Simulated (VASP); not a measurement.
Consider the following.

```
CELL_PARAMETERS angstrom
      4.27698     0.00000    -0.00510
      0.00000     6.15388     0.00000
     -4.12565     0.00000     4.39434
ATOMIC_POSITIONS crystal
  Ag 0.68964 0.58889 0.43918
  Ag 0.68964 0.41111 0.93918
  Ag 0.39922 0.06796 0.29718
  Ag 0.39922 0.93204 0.79718
  S  0.03613 0.25421 0.45115
  S  0.03613 0.74579 0.95115
```

The numbers are results of PBEsol GGA, VASP's PBE PAW potentials (set 64) (plane waves; VASP), not measurements. Settings: 400 eV cut-off, 8×4×6 Γ-centred mesh, tetrahedra with Blöchl corrections, potentials Ag S.

The cores are frozen, which limits the accuracy of field gradients.

Question: Give the principal components of the electric field gradient (V/Å²) and the asymmetry η at each nucleus.

Answer: 
```json
[
 {"atom": "Ag1", "Vxx": "-83.2", "Vyy": "-52.7", "Vzz": "135.9", "η": "0.23"},
 {"atom": "Ag2", "Vxx": "-83.2", "Vyy": "-52.7", "Vzz": "135.9", "η": "0.23"},
 {"atom": "Ag3", "Vxx": "-83.5", "Vyy": "-48.8", "Vzz": "132.3", "η": "0.26"},
 {"atom": "Ag4", "Vxx": "-83.5", "Vyy": "-48.8", "Vzz": "132.3", "η": "0.26"},
 {"atom": "S5", "Vxx": "-22.3", "Vyy": "-2.3", "Vzz": "24.7", "η": "0.81"},
 {"atom": "S6", "Vxx": "-22.3", "Vyy": "-2.3", "Vzz": "24.7", "η": "0.81"}
]
```

The structure comes from a computed database's Ag2S entry (Pc); how it stands against other phases isn't given here. It was relaxed first, which changed the volume by -5 %.
